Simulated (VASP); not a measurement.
Level of theory: PBE GGA with D4 dispersion, VASP's PBE PAW potentials (set 64) (plane waves; VASP).

A VASP calculation is set up with these files.

**INCAR**
```
SYSTEM  =  MgF2
PREC  =  Accurate; ENCUT  =  520; LREAL  =  .FALSE.
LASPH  =  .TRUE.
EDIFF  =  1E-7; NELM  =  100; ALGO  =  Normal
ISMEAR  =  0; SIGMA  =  0.05
GGA  =  PE; IVDW  =  13
IBRION  =  2; NSW  =  30; ISIF  =  4
EDIFFG  =  -0.01
LWAVE  =  .FALSE.; LCHARG  =  .FALSE.
```

POSCAR:
```
MgF2
1
    4.6512586553     0.0000000000     0.0000000000
    0.0000000000     4.6512586553     0.0000000000
    0.0000000000     0.0000000000     3.0733452244
Mg F
2 4
Direct
  0.0000000000   0.0000000000   0.0000000000
  0.5000000000   0.5000000000   0.5000000000
  0.3027950162   0.3027950162   0.0000000000
  0.8027950162   0.1972049838   0.5000000000
  0.1972049838   0.8027950162   0.5000000000
  0.6972049838   0.6972049838   0.0000000000
```

**KPOINTS**
```
Automatic mesh
0
Gamma
5 5 7
0 0 0
```

POTCAR, in this order: Mg F (PBE.64 set). Program: vasp_std.

### Question
Estimate the energy per atom (σ→0), dispersion energy, band gap (on the k-mesh).

### Answer

```json
{
 "energy per atom (σ→0)": "-5371 meV/atom",
 "dispersion_energy": "-0.690 eV",
 "band gap (on the k-mesh)": "6.97 eV"
}
```

**OSZICAR**
```
...
   1 F= -.32224046E+02 E0= -.32224046E+02  d E =-.322240E+02
       N       E                     dE             d eps       ncg     rms          rms(c)
DAV:   1    -0.315340020317E+02   -0.74407E-04   -0.30893E-02   968   0.163E+00    0.510E-02
DAV:   2    -0.315340377946E+02   -0.35763E-04   -0.63006E-04  1100   0.214E-01    0.282E-02
DAV:   3    -0.315340241063E+02    0.13688E-04   -0.97818E-06  1100   0.384E-02    0.104E-02
DAV:   4    -0.315340222510E+02    0.18553E-05   -0.53962E-06  1096   0.246E-02    0.191E-03
DAV:   5    -0.315340222877E+02   -0.36693E-07   -0.62092E-07  1012   0.645E-03
   2 F= -.32224121E+02 E0= -.32224121E+02  d E =-.751353E-04
```

The compound is MgF2 in the rutile structure. This run relaxes it. Symmetry was kept, so distortions that lower it aren't found.
